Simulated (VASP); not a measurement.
Here is the system:

```
MoTe2
1.0
    3.51820     0.00000     0.00000
   -1.75910     3.04685     0.00000
    0.00000     0.00000    13.97360
Mo Te
2 4
Direct
  0.33333   0.66667   0.25000
  0.66667   0.33333   0.75000
  0.33333   0.66667   0.62100
  0.66667   0.33333   0.12100
  0.33333   0.66667   0.87900
  0.66667   0.33333   0.37900
```

The numbers are results of PBE GGA, VASP's PBE PAW potentials (set 64) (plane waves; VASP 6.6.1), not measurements. Numerical set-up: 300 eV cut-off, 6×6×2 Γ-centred mesh, Gaussian smearing of 0.27 eV, potentials Mo_sv Te.

At this cut-off the stress carries a Pulay error, which pulls relaxed volumes low. Energy and stress use the plane-wave basis of the starting cell.

Problem. The ions, cell shape and volume are relaxed. Which structure does the run end with?

Solution. 
```
MoTe2
1.0
    3.55580     0.00000     0.00000
   -1.77790     3.07942     0.00000
    0.00000     0.00000    14.83072
Mo Te
2 4
Direct
  0.33333   0.66667   0.25000
  0.66667   0.33333   0.75000
  0.33333   0.66667   0.62796
  0.66667   0.33333   0.12796
  0.33333   0.66667   0.87204
  0.66667   0.33333   0.37204
```
Space group P6_3/mmc (194), at a tolerance of 0.03 Å.

Problem. How do energy and volume change from the first to the last step?

Solution. The energy (σ→0) changes by -12.3 meV/atom and the volume by +8.4 %, in 17 ionic steps.

The structure comes from a measured Te2Mo entry (P6_3/mmc) of the Crystallography Open Database, whose conditions weren't checked. This run relaxes it. MoTe2 is layered, and plain PBE lacks the long-range dispersion that binds the layers, so the long c axis of the relaxed cell is mostly a failing of the method. Symmetry was kept, so distortions that lower it aren't found. The run is one of a series of settings (EDIFFG = -0.01, IBRION = 2, ISIF = 3, NSW = 50 against the base run), some of them coarse on purpose.
